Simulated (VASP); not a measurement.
Computed with PBEsol GGA, VASP's PBE PAW potentials (set 64) (plane waves; VASP).

VASP ran on this input.

INCAR:
```
# general
SYSTEM  = ZrB2
PREC    = Accurate
ENCUT   = 620
LREAL   = .FALSE.
LASPH   = .TRUE.

# electronic loop
EDIFF   = 1E-6
NELM    = 100
ALGO    = Normal
LMAXMIX = 4

# smearing
ISMEAR  = 1
SIGMA   = 0.1

# functional
GGA     = PS

# ions
IBRION  = 2
NSW     = 40
ISIF    = 3
EDIFFG  = -0.02
PSTRESS = 300

# output
LWAVE   = .FALSE.
LCHARG  = .FALSE.
```

POSCAR:
```
ZrB2
1
    1.5433446147    -2.6731518169     0.0000000000
    1.5433446147     2.6731518169     0.0000000000
    0.0000000000     0.0000000000     3.4205165086
Zr B
1 2
Direct
  0.0000000000   0.0000000000   0.0000000000
  0.3333330000   0.6666670000   0.5000000000
  0.6666670000   0.3333330000   0.5000000000
```

### KPOINTS
```
Automatic mesh
0
Gamma
11 11 9
0 0 0
```

POTCAR, in this order: Zr_sv B (PBE.64 set). Program: vasp_std.

Output of the run:

**OSZICAR**
```
       N       E                     dE             d eps       ncg     rms          rms(c)
DAV:   1     0.129287406701E+03    0.12929E+03   -0.11175E+04  2080   0.161E+03
DAV:   2    -0.223591593339E+02   -0.15165E+03   -0.14637E+03  2405   0.366E+02
DAV:   3    -0.287908311668E+02   -0.64317E+01   -0.63213E+01  3333   0.671E+01
DAV:   4    -0.289508482109E+02   -0.16002E+00   -0.15994E+00  2617   0.933E+00
DAV:   5    -0.289547975957E+02   -0.39494E-02   -0.39493E-02  3209   0.118E+00    0.269E+01
DAV:   6    -0.263447537098E+02    0.26100E+01   -0.70952E+00  2521   0.203E+01    0.115E+01
DAV:   7    -0.262900150231E+02    0.54739E-01   -0.97351E-01  3144   0.676E+00    0.371E+00
DAV:   8    -0.262902597535E+02   -0.24473E-03   -0.13397E-01  2500   0.354E+00    0.837E-01
DAV:   9    -0.262862179190E+02    0.40418E-02   -0.21903E-02  2556   0.131E+00    0.152E-01
DAV:  10    -0.262861305150E+02    0.87404E-04   -0.91126E-04  2615   0.291E-01    0.446E-02
DAV:  11    -0.262861356206E+02   -0.51056E-05   -0.29502E-05  2786   0.602E-02    0.174E-02
DAV:  12    -0.262861348225E+02    0.79812E-06   -0.29206E-06  2131   0.192E-02
   1 F= -.21001452E+02 E0= -.21001431E+02  d E =-.210015E+02
       N       E                     dE             d eps       ncg     rms          rms(c)
DAV:   1    -0.265442762700E+02   -0.25814E+00   -0.25384E+01  2184   0.582E+01    0.136E+01
DAV:   2    -0.258176222380E+02    0.72665E+00   -0.16660E+00  2236   0.163E+01    0.361E+00
DAV:   3    -0.257438681192E+02    0.73754E-01   -0.84182E-01  3133   0.759E+00    0.175E+00
DAV:   4    -0.257597487233E+02   -0.15881E-01   -0.32168E-02  2463   0.176E+00    0.557E-01
DAV:   5    -0.257698135680E+02   -0.10065E-01   -0.21395E-02  3057   0.102E+00    0.546E-01
DAV:   6    -0.257735425747E+02   -0.37290E-02   -0.40458E-03  3399   0.466E-01    0.138E-01
DAV:   7    -0.257736516854E+02   -0.10911E-03   -0.13914E-04  2533   0.128E-01    0.380E-02
DAV:   8    -0.257736709779E+02   -0.19292E-04   -0.16517E-05  3292   0.441E-02    0.106E-02
DAV:   9    -0.257736733830E+02   -0.24051E-05   -0.79459E-07  1305   0.117E-02    0.524E-03
DAV:  10    -0.257736739915E+02   -0.60851E-06   -0.44823E-07  1175   0.688E-03
   2 F= -.20923931E+02 E0= -.20923876E+02  d E =0.775215E-01
       N       E                     dE             d eps       ncg     rms          rms(c)
DAV:   1    -0.264648023195E+02   -0.69113E+00   -0.10783E+01  2165   0.392E+01    0.886E+00
DAV:   2    -0.261970482498E+02    0.26775E+00   -0.10518E+00  2190   0.124E+01    0.237E+00
DAV:   3    -0.261522826493E+02    0.44766E-01   -0.25533E-01  3104   0.435E+00    0.862E-01
DAV:   4    -0.261578556820E+02   -0.55730E-02   -0.12515E-02  2557   0.953E-01    0.370E-01
DAV:   5    -0.261620971638E+02   -0.42415E-02   -0.10343E-02  3132   0.629E-01    0.306E-01
DAV:   6    -0.261634750708E+02   -0.13779E-02   -0.14953E-03  3479   0.292E-01    0.812E-02
DAV:   7    -0.261635169262E+02   -0.41855E-04   -0.59329E-05  2548   0.803E-02    0.277E-02
DAV:   8    -0.261635229526E+02   -0.60264E-05   -0.66735E-06  2851   0.286E-02    0.989E-03
DAV:   9    -0.261635229371E+02    0.15540E-07   -0.79061E-07  1240   0.122E-02
   3 F= -.21027139E+02 E0= -.21027107E+02  d E =-.256871E-01
       N       E                     dE             d eps       ncg     rms          rms(c)
DAV:   1    -0.261606271901E+02    0.28958E-02   -0.11096E-03  2195   0.388E-01    0.874E-02
DAV:   2    -0.261605959407E+02    0.31249E-04   -0.91996E-05  2270   0.117E-01    0.224E-02
DAV:   3    -0.261605922154E+02    0.37254E-05   -0.29074E-05  3145   0.459E-02    0.970E-03
DAV:   4    -0.261605933066E+02   -0.10912E-05   -0.11543E-06  1398   0.999E-03    0.395E-03
DAV:   5    -0.261605940846E+02   -0.77808E-06   -0.97886E-07  1321   0.714E-03
   4 F= -.21027148E+02 E0= -.21027115E+02  d E =-.256956E-01
```

OUTCAR:
```
------------------------ aborting loop because EDIFF is reached ----------------------------------------
  FORCE on cell =-STRESS in cart. coord.  units (eV):
  Direction    XX          YY          ZZ          XY          YZ          ZX
  --------------------------------------------------------------------------------------
  Total        5.1569619      5.1569640      5.0858589      0.0000000      0.0000000      0.0000000
  in kB      301.3742684    301.3743927    297.2189926      0.0000000      0.0000000      0.0000000
  external PRESSURE =      -0.0107821 kB  Pullay stress =     300.0000000 kB
  volume of cell :       27.42
      direct lattice vectors                 reciprocal lattice vectors
     1.528477916 -2.647401955 -0.000000000     0.327122816 -0.188864407  0.000000000
     1.528477916  2.647401955  0.000000000     0.327122816  0.188864407  0.000000000
    -0.000000000  0.000000000  3.387577866    -0.000000000 -0.000000000  0.295196167
 POSITION                                       TOTAL-FORCE (eV/Angst)
 -----------------------------------------------------------------------------------
      1.52848     -2.64740     -0.00000         0.000000      0.000000      0.000000
      1.52848      0.88247      1.69379        -0.000000     -0.000000     -0.000000
      1.52848     -0.88247      1.69379        -0.000000      0.000000      0.000000
 -----------------------------------------------------------------------------------
    total drift:                                0.000000     -0.000000     -0.000000
  FREE ENERGIE OF THE ION-ELECTRON SYSTEM (eV)
  ---------------------------------------------------
  free  energy   TOTEN  =       -26.1605940846 eV

  energy  without entropy=      -26.1604958000  energy(sigma->0) =      -26.16056132
  enthalpy is  TOTEN    =       -21.0271479640 eV   P V=        5.1334461207

 reached required accuracy - stopping structural energy minimisation
```
(Selected blocks of OUTCAR.)

**CONTCAR**
```
ZrB2
   1.00000000000000
     1.5284779162604591   -2.6474019553071173   -0.0000000000000000
     1.5284779162604591    2.6474019553071173    0.0000000000000000
    -0.0000000000000000    0.0000000000000000    3.3875778656213540
  Zr              B
     1     2
Direct
     1.0000000000000000    0.0000000000000000    0.0000000000000000
     0.3333330000000032    0.6666669999999968    0.5000000000000000
     0.6666669999999968    0.3333330000000032    0.5000000000000000
```

**OUTCAR**
```
 val. band max:       11.5786526953   @ k =   0.0000   0.0000   0.2222

 cond. band min:      11.6905896317   @ k =   0.2727   0.1818   0.0000


 Fermi energy:        11.6690463125

 k-point     1 :       0.0000    0.0000    0.0000
  band No.  band energies     occupation
      1     -36.4022      2.00000
      2     -14.6975      2.00000
      3     -13.9438      2.00000
      4     -13.9438      2.00000
      5      -1.4552      2.00000
      6       8.8377      2.00000
      7       8.8378      2.00000
      8       8.8581      2.00000
      9       9.5642      2.00000
     10      15.6735      0.00000
     11      15.6735      0.00000
     12      16.5916      0.00000
     13      16.5916      0.00000

 k-point     2 :       0.0909    0.0000    0.0000
  band No.  band energies     occupation
      1     -36.3876      2.00000
      2     -14.6768      2.00000
      3     -14.0635      2.00000
      4     -13.9692      2.00000
      5      -1.2687      2.00000
      6       8.3666      2.00000
      7       8.8649      2.00000
      8       9.0373      2.00000
      9       9.3189      2.00000
     10      15.4542      0.00000
     11      15.5488      0.00000
     12      15.8654      0.00000
     13      15.9831      0.00000

 k-point     3 :       0.1818   -0.0000    0.0000
  band No.  band energies     occupation
      1     -36.3483      2.00000
      2     -14.6207      2.00000
      3     -14.3733      2.00000
      4     -14.0365      2.00000
      5      -0.7445      2.00000
      6       7.2844      2.00000
      7       8.7657      2.00000
      8       8.8877      2.00000
      9       9.4049      2.00000
     10      14.3683      0.00000
     11      15.2373      0.00000
     12      15.4976      0.00000
     13      16.2756      0.00000

 k-point     4 :       0.2727    0.0000    0.0000
  band No.  band energies     occupation
      1     -36.2962      2.00000
      2     -14.7574      2.00000
      3     -14.5463      2.00000
...
```

Energy and stress use the plane-wave basis of the starting cell.

The compound is ZrB2 in the AlB2 type structure. This run relaxes it under an external pressure of 30 GPa. Symmetry was kept, so distortions that lower it aren't found. ZrB2 is a metal: the small gap between the band edges printed in OUTCAR is an artefact of the k-mesh, which misses the points where the bands cross.
